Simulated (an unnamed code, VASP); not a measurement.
**ZnB2S4: VASP beside the unnamed code**

One calculation is typed for both programs; each brings its own data sets. How far apart do they land? The cell is generated by rule, not measured, and may not be a known phase. The cell is taken from a series of runs on this material, whose earlier steps may have relaxed, scaled, displaced or heated it; both programs get it as it stands.

Program: the unnamed code. Level of theory: plane waves, with VASP 6.6.1 beside it; LDA. Results are calculated unless marked as measured.

The structure was built from a prototype and need not be the compound's stable phase.

## 1. Set-up

Symmetry: I-4, No. 82, tetragonal system. The conventional cell has a = 4.924 Å, b = 4.924 Å, c = 8.589 Å, α = 90.00°, β = 90.00°, γ = 90.00°. Zn has 4 S at 2.28 Å nearest. B has 4 S at 1.92 Å nearest. Nearest to S lie 2 B at 1.92 Å and 1 Zn at 2.28 Å. Farther neighbours and most contacts between anions are not listed.

As a file:

```cif
data_structure
_symmetry_space_group_name_H-M 'P 1'
_symmetry_Int_Tables_number 1
_cell_length_a 5.5290
_cell_length_b 5.5290
_cell_length_c 5.5290
_cell_angle_alpha 127.111
_cell_angle_beta 127.111
_cell_angle_gamma 78.069
_cell_volume 104.15
loop_
_atom_site_label
_atom_site_type_symbol
_atom_site_fract_x
_atom_site_fract_y
_atom_site_fract_z
_atom_site_occupancy
Zn1 Zn 0.25000 0.75000 0.50000 1
B2 B 0.00000 0.00000 0.00000 1
B3 B 0.75000 0.25000 0.50000 1
S4 S 0.38008 0.31790 0.46847 1
S5 S 0.68210 0.15057 0.06218 1
S6 S 0.84943 0.91161 0.53153 1
S7 S 0.08839 0.61992 0.93782 1
```

## 2. The unnamed code: zone-centre phonons, LDA

The unnamed code runs on its default PAW (the set named soft_2) files.

Second derivatives magnify differences that forces hide, and they need a tight electronic threshold.

Input file input.yaml:

```yaml
crystal:
  lattice:
    - [-2.4622124214, 2.4622124214, 4.2947311432]
    - [2.4622124214, -2.4622124214, 4.2947311432]
    - [2.4622124214, 2.4622124214, -4.2947311432]
  atoms:
    - { symbol: Zn, position: [0.25, 0.75, 0.5] }
    - { symbol: B, position: [0.0, 0.0, 0.0] }
    - { symbol: B, position: [0.75, 0.25, 0.5] }
    - { symbol: S, position: [0.3800840895, 0.3179034104, 0.4684729424] }
    - { symbol: S, position: [0.6820965896, 0.1505695321, 0.0621806792] }
    - { symbol: S, position: [0.8494304679, 0.9116111471, 0.5315270576] }
    - { symbol: S, position: [0.0883888529, 0.6199159105, 0.9378193208] }
kpoints:
  mp_grid: { grid: [8, 8, 8] }
hamiltonian:
  xc: lda
scf:
  occupations: { method: fixed }
output:
  eigenvalues: true
phonons:
  method: dfpt
  qmesh: [2, 2, 2]
  temperatures: { t_max: 1000, t_step: 50 }
  qpath:
    path:
      - [[0.0, 0.0, 0.0], [0.0, 0.0, 0.5], [0.25, 0.25, 0.25], [0.0, 0.5, 0.0], [0.0, 0.0, 0.0], [0.5, 0.5, -0.5], [0.3321711, 0.6678289, -0.3321711]]
      - [[-0.3321711, 0.3321711, 0.3321711], [0.0, 0.0, 0.0]]
      - [[0.0, 0.0, 0.5], [-0.16434219, 0.16434219, 0.5]]
      - [[0.5, 0.5, -0.16434219], [0.5, 0.5, -0.5]]
    npoints: 10
  non_analytic_term:
    high_frequency_dielectric_tensor: [[6.9834, 0.0, 0.0], [0.0, 6.9834, 0.0], [0.0, 0.0, 6.7869]]
    born_effective_charges:
      - { species: Zn, tensor: [[2.0609, -0.0828, 0.0], [0.0828, 2.0609, 0.0], [0.0, 0.0, 1.6523]] }
      - { species: B, tensor: [[1.5669, -0.0895, 0.0], [0.0895, 1.5669, 0.0], [0.0, 0.0, 1.6873]] }
      - { species: B, tensor: [[1.5398, 0.2767, 0.0], [-0.2767, 1.5398, 0.0], [0.0, 0.0, 1.6164]] }
      - { species: S, tensor: [[-1.1115, 0.1932, -0.1475], [0.2454, -1.4723, -0.3245], [-0.2553, -0.2325, -1.239]] }
      - { species: S, tensor: [[-1.4723, -0.2454, 0.3245], [-0.1932, -1.1115, -0.1475], [0.2325, -0.2553, -1.239]] }
      - { species: S, tensor: [[-1.1115, 0.1932, 0.1475], [0.2454, -1.4723, 0.3245], [0.2553, 0.2325, -1.239]] }
      - { species: S, tensor: [[-1.4723, -0.2454, -0.3245], [-0.1932, -1.1115, 0.1475], [-0.2325, 0.2553, -1.239]] }
    source: "zone-centre run at this cell"
```

Started as:

```console
$ dft run input.yaml --threads 8 --pin off --max-ram 14336MiB --backend cpu --events-out ev --progress --plain --runs-dir out
```

Numbers of over 12 decimals in the logs are rounded to 6 here.

Log:

```text
Warning: phonons: the dynamical matrix that this run interpolates holds no multipole term above the dipole-dipole one, and a site of this crystal is no centre of inversion, so its interpolated transverse optical and acoustic branches and sound speeds can stay off near Gamma, and the density of states and the thermodynamics with them. What a run solves at a wave vector of phonons.qpoints, Gamma apart, where the deck admits one, is free of this, and under fd what a larger phonons.supercell samples
Engine: dft, x86_64-unknown-linux-gnu
Pseudopotentials: kind: paw
Pseudopotential: Zn, paw, valence charge 12, recommended cutoff 420 eV (normal), Zn.paw
Pseudopotential: B, paw, valence charge 3, recommended cutoff 420 eV (normal), B.paw
Pseudopotential: S, paw, valence charge 6, recommended cutoff 420 eV (normal), S.paw
Functional definition: SPW92
  exchange = slater_x
  correlation = pw_c
Crystal: 7 atoms, lattice volume = 104.147 Å³
Basis set: ecut = 420 eV, 2019 PW (Γ), exchange–correlation on 80×80×80 points (8 copies of the dense FFT grid, shifted against one another)
Bands: 28, of which v1, the nominal top of the filled ones, is band 21 counted from 1 (20 counted from 0)
Symmetry: 4 space group operations
k-points: 78 of 512 (time reversal used)
Non-local potential: Zn, projectors of the file, l = 0: 2, l = 1: 2, l = 2: 3, l = 3: 1
Non-local potential: B, projectors of the file, l = 0: 2, l = 1: 2, l = 2: 1
Non-local potential: S, projectors of the file, l = 0: 2, l = 1: 2, l = 2: 2
PAW form: soft (Blöchl's): semilocal exchange-correlation on the pseudo side does not see the compensation charge
PAW frozen core: Zn, regenerated for the run's functional, and the local potential with it (the file was generated under x = pbe(κ = 0.804, μ = 0.219515), c = pbe(β = 0.066725))
PAW frozen core: B, regenerated for the run's functional, and the local potential with it (the file was generated under x = pbe(κ = 0.804, μ = 0.219515), c = pbe(β = 0.066725))
PAW frozen core: S, regenerated for the run's functional, and the local potential with it (the file was generated under x = pbe(κ = 0.804, μ = 0.219515), c = pbe(β = 0.066725))
PAW one-centre angular grid: Zn, 590 points (default); XC on 64 Gauss nodes
PAW one-centre angular grid: B, 110 points (default); XC on 64 Gauss nodes
PAW one-centre angular grid: S, 110 points (default); XC on 64 Gauss nodes
Initial density: superposition of atomic densities (neutral atoms: chi_scale 0, normalization atom), corrected by the library's trained network
Initial wavefunctions: pseudopotential atomic-orbital guess
Functional: x = slater, c = lda
SCF iter   1: F=—  HF=-7027.763884 eV  |F-HF|=—  |Δ(HF+E_count)|=         —  Δρ=5.69e-3  dr2=2.11e-2  ethr=1.77e-3  ⟨swp⟩=4.2  Hψ=9015  notcnv=0  defer=317
preconditioner: auto → Resta (q_TF=auto, 2.345 Å⁻¹)  ε∞=5.5  [insulator: Δε(μ)=2.602 eV  Ē_g=11.093 eV  n_scr=22 (ndim 8)  ℏωp=23.6 eV  f_vac=0.000  ε∞_Penn≈5.5]
SCF iter   2: F=—  HF=-7027.759436 eV  |F-HF|=—  |Δ(HF+E_count)|=   4.45e-3  Δρ=3.05e-3  dr2=7.43e-3  ethr=5.01e-5  ⟨swp⟩=2.9  Hψ=4592  notcnv=0  defer=389
SCF iter   3: F=—  HF=-7027.758736 eV  |F-HF|=—  |Δ(HF+E_count)|=   7.01e-4  Δρ=2.09e-3  dr2=2.50e-3  ethr=1.77e-5  ⟨swp⟩=2.4  Hψ=3532  notcnv=0  defer=389
SCF iter   4: F=—  HF=-7027.757286 eV  |F-HF|=—  |Δ(HF+E_count)|=   1.45e-3  Δρ=3.03e-4  dr2=1.07e-4  ethr=5.96e-6  ⟨swp⟩=2.0  Hψ=3716  notcnv=0  defer=389
SCF iter   5: F=—  HF=-7027.757290 eV  |F-HF|=—  |Δ(HF+E_count)|=   3.98e-6  Δρ=2.17e-4  dr2=6.67e-5  ethr=2.55e-7  ⟨swp⟩=2.0  Hψ=4035  notcnv=0  defer=259
SCF iter   6: F=—  HF=-7027.757270 eV  |F-HF|=—  |Δ(HF+E_count)|=   2.05e-5  Δρ=5.68e-5  dr2=4.11e-6  ethr=1.59e-7  ⟨swp⟩=2.1  Hψ=3450  notcnv=0  defer=145
SCF iter   7: F=—  HF=-7027.757269 eV  |F-HF|=—  |Δ(HF+E_count)|=   4.83e-7  Δρ=7.75e-6  dr2=4.74e-8  ethr=9.79e-9  ⟨swp⟩=2.0  Hψ=3545  notcnv=0  defer=140
SCF iter   8: F=—  HF=-7027.757269 eV  |F-HF|=—  |Δ(HF+E_count)|=   2.14e-8  Δρ=2.21e-6  dr2=6.58e-9  ethr=1.13e-10  ⟨swp⟩=2.0  Hψ=3502  notcnv=0  defer=140
SCF iter   9: F=—  HF=-7027.757269 eV  |F-HF|=—  |Δ(HF+E_count)|=  8.32e-10  Δρ=6.02e-7  dr2=4.24e-10  ethr=1.57e-11  ⟨swp⟩=2.0  Hψ=3333  notcnv=0  defer=140
SCF iter  10: F=—  HF=-7027.757269 eV  |F-HF|=—  |Δ(HF+E_count)|=  9.09e-12  Δρ=1.96e-7  dr2=3.19e-11  ethr=1.01e-12  ⟨swp⟩=2.0  Hψ=3377  notcnv=0  defer=140
SCF iter  11: F=-7027.757269 eV  HF=-7027.757269 eV  |F-HF|=1.82e-12  |Δ(HF+E_count)|=  1.82e-12  Δρ=3.34e-8  dr2=6.85e-13  ethr=1.00e-12  ⟨swp⟩=12.5  Hψ=13482  notcnv=0
SCF 1 converged in 11 iterations: F = -7027.757269 eV  dr2 = 6.85e-13
  greatest PAW one-centre occupation: 0.983 electrons in one spin orbital (limit 2), on the Zn atom at site 0 (counted from 0), in its partial waves of l = 2
NSCF: frozen V_eff on 78 k-points
NSCF: frozen V_eff on 260 k-points
DFPT response loops at q = (0, 0, 0) (fractional): preconditioner auto → none (the input reference at scf.mixing.eps_inf says where Resta's filter doesn't serve); β = 0.50; Broyden in place of MSR1
NSCF: frozen V_eff on 520 k-points
DFPT response loops at q = (0, 0, -0.5) (fractional): preconditioner auto → Resta (q_TF=auto, 2.345 Å⁻¹)  ε∞=4.8 (no band partly filled); β = 1.00, the filter's whole step (`scf.mixing.beta` (0.50) is not read by the response loops at its default; to damp them type it under 1.00, their step now; it binds the ground state too); Broyden in place of MSR1
NSCF: frozen V_eff on 520 k-points
DFPT response loops at q = (0, -0.5, 0) (fractional): mixed as the last ones told, above
NSCF: frozen V_eff on 520 k-points
DFPT response loops at q = (-0.5, -0.5, -0.5) (fractional): mixed as the last ones told, above
SCF converged after 11 iterations
Free energy (F): -7027.757269 eV
Harris-Foulkes:  -7027.757269 eV  (|F-HF|=1.82e-12)
Internal energy: -7027.757269 eV  (E = F + TS)
E sigma→0 (E₀):  -7027.757269 eV
Fermi energy:    6.819035 eV
--- Per-component energies (eV) ---
  E_band       = 32.918363
  E_kinetic    = 662.668776
  E_local      = -2476.074089  (includes V_loc(G=0)·N_el)
  E_nonlocal   = 757.689860
  E_hartree    = 998.559062
  E_xc         = -587.156728
  E_vxc        = -484.023153  (∫ρ·V_xc dr)
  E_paw        = -4175.604273  (= ΣΔE_a)
  E_vpaw       = -424.460749  (= ΣTr[D̂ρ^β])
  E_aug_tail   = -0.000367  (compensation charges beyond the density's cutoff)
  E_ewald      = -2210.101110
  E_core_change = 2.261600  (= ΣΔE_core)
  E_smearing   = -0.000000  (= −TS)
  E_closure    = 0.000000  (closes the sum)
  Σ components = -7027.757269   (vs F -7027.757269, Δ=0.00e0)
--- Band table (eV; the first three rows and the last of 78) ---
  k-point 0: bands = [... 17 lower, 4.5229, 6.7582, 6.8190, 6.8190, 9.4510, 10.0023, 11.6080, 11.6080, ... 3 higher]
  k-point 1: bands = [... 17 lower, 4.7283, 6.1681, 6.4956, 6.7367, 9.6443, 10.7085, 11.6527, 11.6844, ... 3 higher]
  k-point 2: bands = [... 17 lower, 5.0192, 5.6613, 5.8862, 6.4900, 10.0998, 11.5170, 11.7348, 12.1733, ... 3 higher]
  k-point 77: bands = [... 17 lower, 4.5836, 5.0327, 6.1262, 6.1262, 9.9842, 10.2269, 10.3494, 10.3494, ... 3 higher]
--- Phonons (Γ-DFPT): 9 representative perturbations + reference (Σ response iterations 30) ---
  ASR residual: 1.146e-5 → 0.000e0 eV/Å²; symmetrization residual: 1.275e-6 eV/Å²
  ASR residual per site (eV/Å²): 1.15e-5 4.89e-6 5.38e-6 9.51e-6 9.51e-6 9.51e-6 9.51e-6
  Γ frequencies (cm⁻¹): 0.00 0.00 0.00 149.24 149.24 164.77 282.47 282.47 290.88 329.01 356.02 356.02 378.61 419.57 438.30 595.29 630.81 630.81 678.69 693.40 693.40
--- Phonons (arbitrary-q DFPT): 4 irreducible q on the 2×2×2 mesh ---
  q = [0.0000, 0.0000, 0.0000] (star 1, of the zone-centre solve; hermiticity 1.61e-7, symmetrization 1.59e-13): -0.00 -0.00 -0.00 149.24 149.24 164.77 282.47 282.47 290.88 329.01 356.02 356.02 378.61 419.57 438.30 595.29 630.81 630.81 678.69 693.40 693.40
  q = [0.0000, 0.0000, -0.5000] (star 2, 15 solved perturbations in 2910 linear systems a pass and spin channel, the states on 260 of 512 k-point pairs; hermiticity 8.15e-8, symmetrization 1.27e-13): 102.21 110.57 119.79 153.97 185.49 199.84 214.16 256.93 313.98 318.40 319.08 347.58 391.60 420.20 438.46 607.20 661.66 664.67 675.09 697.65 703.69
  q = [0.0000, -0.5000, 0.0000] (star 4, 21 solved perturbations on 260 of 512 k-point pairs; hermiticity 1.02e-7, symmetrization 1.31e-14): 85.96 129.71 131.30 146.17 176.61 210.48 241.16 271.17 296.05 298.80 318.86 339.24 405.65 411.93 434.87 601.73 627.46 658.28 667.44 696.57 730.03
  q = [-0.5000, -0.5000, -0.5000] (star 1, 9 solved perturbations in 1464 linear systems a pass and spin channel, the states on 260 of 512 k-point pairs; hermiticity 1.41e-7, symmetrization 2.73e-13): 112.65 112.65 125.17 190.37 190.37 241.40 244.82 244.82 259.42 307.26 334.60 334.60 355.22 401.15 440.87 618.54 618.54 626.91 685.42 746.22 746.22
  sum rule: each row above includes the acoustic sum rule's correction from the zone centre's row sums; it moved no ω² by more than (0.37 cm⁻¹)²
  mesh force constants: q→R imaginary residual 1.28e-17; ASR residual 1.146e-5 → 0.000e0 eV/Å²; symmetrization residual 1.066e-14 eV/Å²
  interpolated dispersion: 95 rows × 21 modes
  density of states and harmonic sums: on the 16×16×18 q-mesh, interpolated from the force constants of a 2×2×2 supercell (with the dipole–dipole term of supplied tensors)
  largest difference from the sums on the solved wave vectors: F 7.74e-2 eV, S 1.10e-4 and C_V 3.22e-5 eV/K
  zero-point energy: 0.488053 eV/cell   skipped modes (ω ≤ 0): 3   left out of the sums: 3.10e-5 of the cell's modes: C_V's classical limit lies that fraction below 3 k_B per atom; for a crystal, a wire or a layer, F and S can be off by more, and a phonons.interpolated_qmesh denser along its periods is the remedy for the sampling
```

Run time: 4.4 min. Hardware: 8 threads of Intel Xeon 6975P-C (Granite Rapids), shared host; peak memory 2.1 GiB.

[end of part 1 of 3]

[Lines on the potential files, build, host, timing and source positions are cut from VASP's logs without a mark.]

[Logs are printed without paths, hosts, clocks, repeated set-up lines and the standing remarks that a program may print on its own settings, such as how far it seeks lower states.]

[Hosts, paths, dates, database ids (printed as entryN), source tags and the programs' standing remarks are cut or masked in the printed files.]

[VASP runs that did not converge can be left out without a line of their own.]
